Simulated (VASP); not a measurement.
# W2N3 (P-3m1) in VASP: further runs, part 2 of 3

VASP 6.6.1.

## (3) Single point, r2SCAN, collinear spin

This run uses another cell than the first one, of 9.69 Å³/atom.

Contents of POSCAR:

```
W2N3
1.0
    3.5716764526      0.0000000000      0.0000000000
   -1.7858382263      3.0931625421      0.0000000000
    0.0000000000      0.0000000000      4.3834566468
W N
2 3
Direct
    0.3333333333      0.6666666667      0.2015185887
    0.6666666667      0.3333333333      0.7984814113
    0.0000000000      0.0000000000      0.0000000000
    0.3333333333      0.6666666667      0.6789950911
    0.6666666667      0.3333333333      0.3210049089
```

Contents of INCAR.step1:

```
SYSTEM = W2N3
PREC = Accurate ; ENCUT = 660
ISMEAR = 0 ; SIGMA = 0.1
LREAL = .False. ; LASPH = .True.
NELM = 200 ; ISPIN = 2
MAGMOM = 0.35 0.35 0 0 0 ; LMAXMIX = 4
NBANDS = 34 ; GGA = PE
ALGO = Normal ; EDIFF = 1E-5
LWAVE = .True. ; LCHARG = .False.
GGA_COMPAT = .False.
```

Contents of INCAR.step2:

```
SYSTEM = W2N3
PREC = Accurate ; ENCUT = 660
EDIFF = 1E-6 ; ISMEAR = 0
SIGMA = 0.1 ; LREAL = .False.
LASPH = .True. ; NELM = 200
ALGO = Normal ; ISIF = 2
LWAVE = .False. ; LCHARG = .False.
ISPIN = 2 ; MAGMOM = 0.35 0.35 0 0 0
LORBIT = 11 ; LMAXMIX = 4
METAGGA = R2SCAN ; LMIXTAU = .True.
NBANDS = 34 ; ISTART = 1
GGA_COMPAT = .False.
```

Contents of KPOINTS:

```
Automatic mesh
0
Gamma
  6 6 4
  0 0 0
```

Potentials or basis: VASP PAW PBE potentials, release 64 (W_sv, N).

Command:

```
cat potpaw_PBE.64/W_sv/POTCAR potpaw_PBE.64/N/POTCAR > POTCAR
cp INCAR.step1 INCAR
mpirun -np 1 vasp_std > vasp.out
cp INCAR.step2 INCAR
mpirun -np 1 vasp_std > vasp.out
```

OUTCAR:

```text
SYSTEM = W2N3
   PREC = Accurate
   ENCUT = 660
   EDIFF = 1E-6
   ISMEAR = 0
   LREAL = .False.
   LASPH = .True.
   NELM = 200
   ISIF = 2
   ISPIN = 2
   LORBIT = 11
   METAGGA = R2SCAN
   ISTART = 1

 ion  position               nearest neighbor table
   1  0.333  0.667  0.202-   4 2.09   5 2.13   5 2.13   5 2.13   3 2.24   3 2.24   3 2.24   4 2.29
                             2 2.72   2 2.72   2 2.72   2 3.33   2 3.33   2 3.33
   2  0.667  0.333  0.798-   5 2.09   4 2.13   4 2.13   4 2.13   3 2.24   3 2.24   3 2.24   5 2.29
                             1 2.72   1 2.72   1 2.72   1 3.33   1 3.33   1 3.33
   3  0.000  0.000  0.000-   1 2.24   2 2.24   2 2.24   1 2.24   2 2.24   1 2.24
   4  0.333  0.667  0.679-   1 2.09   2 2.13   2 2.13   2 2.13   1 2.29
   5  0.667  0.333  0.321-   2 2.09   1 2.13   1 2.13   1 2.13   2 2.29

  LATTYP: Found a hexagonal cell.
 ALAT       =     3.5716764526
 C/A-ratio  =     1.2272826794

  Lattice vectors:

 A1 = (   3.5716764526,   0.0000000000,   0.0000000000)
 A2 = (  -1.7858382263,   3.0931625421,   0.0000000000)
 A3 = (   0.0000000000,   0.0000000000,   4.3834566468)

Analysis of symmetry for initial positions (statically):
=====================================================================
 Subroutine PRICEL returns:
 Original cell was already a primitive cell.

 Routine SETGRP: Setting up the symmetry group for a
 hexagonal supercell.

 Subroutine GETGRP returns: Found 12 space group operations
 (whereof 12 operations were pure point group operations)
 out of a pool of 24 trial point group operations.

The static configuration has the point symmetry D_3d.

Analysis of symmetry for dynamics (positions and initial velocities):
=====================================================================
 Subroutine PRICEL returns:
 Original cell was already a primitive cell.

 Routine SETGRP: Setting up the symmetry group for a
 hexagonal supercell.

 Subroutine GETGRP returns: Found 12 space group operations
[... 176 lines left out ...]
 cond. band min:      10.9933134374   @ k =   0.3333   0.1667   0.0000
 fundamental gap:      0.0388526967
 Fermi energy:        10.9669395851

 spin component 1

 k-point     1 :       0.0000    0.0000    0.0000
  band No.  band energies     occupation
      1     -66.4598      1.00000
      2     -66.3402      1.00000
      3     -30.3840      1.00000
      4     -30.0644      1.00000
      5     -30.0644      1.00000
      6     -29.7201      1.00000
[... 853 lines left out ...]
     32      23.0225      0.00000
     33      23.0225      0.00000
 Fermi energy:        10.9669395851

 spin component 2

 k-point     1 :       0.0000    0.0000    0.0000
  band No.  band energies     occupation
      1     -66.4598      1.00000
      2     -66.3402      1.00000
      3     -30.3840      1.00000
      4     -30.0644      1.00000
      5     -30.0644      1.00000
      6     -29.7201      1.00000
[... 853 lines left out ...]
     32      23.0225      0.00000
     33      23.0225      0.00000
 [bands above 33 left out]

------------------------ aborting loop because EDIFF is reached ----------------------------------------

  FORCE on cell =-STRESS in cart. coord.  units (eV):
  Direction    XX          YY          ZZ          XY          YZ          ZX
  --------------------------------------------------------------------------------------
  -------------------------------------------------------------------------------------
  Total        0.9942394      0.9942394      1.0162552      0.0000000      0.0000000      0.0000000
  in kB       32.8934906     32.8934906     33.6218632      0.0000000      0.0000000      0.0000000
  external PRESSURE =      33.1362815 kB  Pullay stress =       0.0000000 kB

 VOLUME and BASIS-vectors are now :
 -----------------------------------------------------------------------------
  energy-cutoff  :      660.00
  volume of cell :       48.43
      direct lattice vectors                 reciprocal lattice vectors
     3.571676453  0.000000000  0.000000000     0.279980567  0.161646856  0.000000000
    -1.785838226  3.093162542  0.000000000     0.000000000  0.323293712  0.000000000
     0.000000000  0.000000000  4.383456647     0.000000000  0.000000000  0.228130464

 POSITION                                       TOTAL-FORCE (eV/Angst)
 -----------------------------------------------------------------------------------
     -0.00000      2.06211      0.88335         0.000000      0.000000      0.065179
      1.78584      1.03105      3.50011         0.000000      0.000000     -0.065179
      0.00000      0.00000      0.00000        -0.000000      0.000000      0.000000
     -0.00000      2.06211      2.97635        -0.000000      0.000000     -0.013849
      1.78584      1.03105      1.40711         0.000000      0.000000      0.013849
 -----------------------------------------------------------------------------------
    total drift:                               -0.000000      0.000000     -0.000000

  FREE ENERGIE OF THE ION-ELECTRON SYSTEM (eV)
  ---------------------------------------------------
  free  energy   TOTEN  =      -130.3536366468 eV

  energy  without entropy=     -130.3393227055  energy(sigma->0) =     -130.34647968

 total charge

# of ion       s       p       d       tot
------------------------------------------
    1        2.322   6.357   3.272  11.951
    2        2.322   6.357   3.272  11.951
    3        1.264   2.503   0.000   3.767
    4        1.261   2.552   0.000   3.812
    5        1.261   2.552   0.000   3.812
--------------------------------------------------
tot          8.429  20.320   6.544  35.293

 magnetization (x)

# of ion       s       p       d       tot
------------------------------------------
    1       -0.000   0.000  -0.000  -0.000
    2       -0.000   0.000  -0.000  -0.000
    3       -0.000  -0.000   0.000  -0.000
    4       -0.000  -0.000   0.000  -0.000
    5       -0.000  -0.000   0.000  -0.000
--------------------------------------------------
tot         -0.000  -0.000  -0.000  -0.000
```

OUTCAR.step1:

```text
SYSTEM = W2N3
   PREC = Accurate
   ENCUT = 660
   ISMEAR = 0
   LREAL = .False.
   LASPH = .True.
[... 1984 lines left out ...]
      0.00000      0.00000      0.00000         0.000000      0.000000      0.000000
     -0.00000      2.06211      2.97635        -0.000000      0.000000      0.002661
      1.78584      1.03105      1.40711         0.000000      0.000000     -0.002661
 -----------------------------------------------------------------------------------
    total drift:                               -0.000000      0.000000     -0.000000

  FREE ENERGIE OF THE ION-ELECTRON SYSTEM (eV)
  ---------------------------------------------------
  free  energy   TOTEN  =       -50.7255550214 eV

  energy  without entropy=      -50.7113526256  energy(sigma->0) =      -50.71845382
```

Wall time 7 min (1 thread of Oxide Virtual Turin-like, shared host); peak memory 0.24 GiB.

What came out:

* Free energy: -130.3536 eV
* Pressure: 3.3 GPa
* Largest force: 0.065 eV/Å
* Net moment: 0.00 μB per cell
* Valence electrons inside the program's atomic spheres: W 11.95; N 3.77, 3.81 (each value once)

Forces in eV/Å, atoms in the order of the input:
```
W    0.000  0.000  0.065
W    0.000  0.000 -0.065
N    0.000  0.000  0.000
N    0.000  0.000 -0.014
N    0.000  0.000  0.014
```

Caveat: the cell stands under pressure; the PAW data sets were made with another functional, which shifts forces and pressure a little; spin-orbit coupling is left out, which moves the levels of the heavy elements.

## (4) Single point, r2SCAN, collinear spin

Contents of POSCAR:

```
W2N3
1.0
    3.4257420902      0.0000000000      0.0000000000
   -1.7128710451      2.9667796769      0.0000000000
    0.0000000000      0.0000000000      5.3298982266
W N
2 3
Direct
    0.3333333333      0.6666666667      0.2450000000
    0.6666666667      0.3333333333      0.7550000000
    0.0000000000      0.0000000000      0.0000000000
    0.3333333333      0.6666666667      0.6450000000
    0.6666666667      0.3333333333      0.3550000000
```

Contents of INCAR.step1:

```
ALGO     = Normal         # electronic algorithm
EDIFF    = 1E-5           # SCF threshold, eV
ENCUT    = 660            # plane-wave cutoff, eV
GGA      = PE             # functional
GGA_COMPAT= False        
ISMEAR   = 0              # smearing method
ISPIN    = 2              # spin polarisation
LASPH    = True           # aspherical terms in the spheres
LCHARG   = False          # write CHGCAR
LMAXMIX  = 4              # l up to which the mixer works
LREAL    = False          # projectors in reciprocal space
LWAVE    = True           # write WAVECAR
MAGMOM   = 0.35 0.35 0.03 0 0 # initial moments
NBANDS   = 34             # bands
NELM     = 200            # most SCF steps
PREC     = Accurate       # precision mode
SIGMA    = 0.1            # smearing width, eV
```

Contents of INCAR.step2:

```
ALGO     = Normal         # electronic algorithm
EDIFF    = 1E-6           # SCF threshold, eV
ENCUT    = 660            # plane-wave cutoff, eV
GGA_COMPAT= False        
ISIF     = 2              # what is computed and relaxed
ISMEAR   = 0              # smearing method
ISPIN    = 2              # spin polarisation
ISTART   = 1            
LASPH    = True           # aspherical terms in the spheres
LCHARG   = False          # write CHGCAR
LMAXMIX  = 4              # l up to which the mixer works
LMIXTAU  = True         
LORBIT   = 11             # projections on sites
LREAL    = False          # projectors in reciprocal space
LWAVE    = False          # write WAVECAR
MAGMOM   = 0.35 0.35 0.03 0 0 # initial moments
METAGGA  = R2SCAN         # meta-GGA
NBANDS   = 34             # bands
NELM     = 200            # most SCF steps
PREC     = Accurate       # precision mode
SIGMA    = 0.1            # smearing width, eV
```

Contents of KPOINTS:

```
k-points
0
Gamma
  6 6 4
```

Command:

```
cat potpaw_PBE.64/W_sv/POTCAR potpaw_PBE.64/N/POTCAR > POTCAR
cp INCAR.step1 INCAR
mpirun -np 1 vasp_std > vasp.out
cp INCAR.step2 INCAR
mpirun -np 1 vasp_std > vasp.out
```

Run time: 9.8 min. Hardware: 1 thread of Oxide Virtual Turin-like, shared host; peak memory 0.27 GiB.

Results (log left out):

```yaml
Free_energy: -129.5749 eV
Pressure: -18.0 GPa
Largest_force: 0.229 eV/Å
Net_moment: 0.00 μB per cell
Valence_electrons_inside_the_program's_atomic_spheres: W 11.80; N 3.63, 3.80 (each value once)
```

Forces on the atoms (eV/Å):
```
W    0.000  0.000  0.229
W    0.000  0.000 -0.229
N    0.000  0.000  0.000
N    0.000  0.000  0.085
N    0.000  0.000 -0.085
```

Stress tensor (GPa, compression positive):
```
-16.64   0.00   0.00
  0.00 -16.64   0.00
  0.00   0.00 -20.84
```

Levels at points of the mesh, in eV from the Fermi level:
Spin up:
```
           k point  band 17  band 18  band 19  band 20  band 21  band 22  band 23  band 24  band 25  band 26
(0.00, 0.00, 0.00)    -5.56    -3.02    -3.02    -1.84    -1.84    -1.72    -0.05     1.16     1.16     2.24
(0.50, 0.00, 0.00)    -4.84    -4.04    -3.89    -2.95    -0.88    -0.26     0.50     0.89     1.09     2.54
(0.00, 0.00, 0.50)    -3.86    -3.34    -2.87    -2.87    -1.09    -1.09    -0.25    -0.25     0.74     4.16
(0.50, 0.00, 0.50)    -5.08    -3.98    -3.86    -2.93    -0.22     0.29     0.56     0.58     2.24     2.98
```
Spin down:
| k point | band 17 | band 18 | band 19 | band 20 | band 21 | band 22 | band 23 | band 24 | band 25 | band 26 |
| --- | --- | --- | --- | --- | --- | --- | --- | --- | --- | --- |
| (0.00, 0.00, 0.00) | -5.56 | -3.02 | -3.02 | -1.84 | -1.84 | -1.72 | -0.05 | 1.16 | 1.16 | 2.24 |
| (0.50, 0.00, 0.00) | -4.84 | -4.04 | -3.89 | -2.95 | -0.88 | -0.26 | 0.50 | 0.89 | 1.09 | 2.54 |
| (0.00, 0.00, 0.50) | -3.86 | -3.34 | -2.87 | -2.87 | -1.09 | -1.09 | -0.25 | -0.25 | 0.74 | 4.16 |
| (0.50, 0.00, 0.50) | -5.08 | -3.98 | -3.86 | -2.93 | -0.22 | 0.29 | 0.56 | 0.58 | 2.24 | 2.98 |

Caveat: the cell stands under tension; the PAW data sets were made with another functional, which shifts forces and pressure a little; spin-orbit coupling is left out, which moves the levels of the heavy elements.

[end of part 2 of 3]
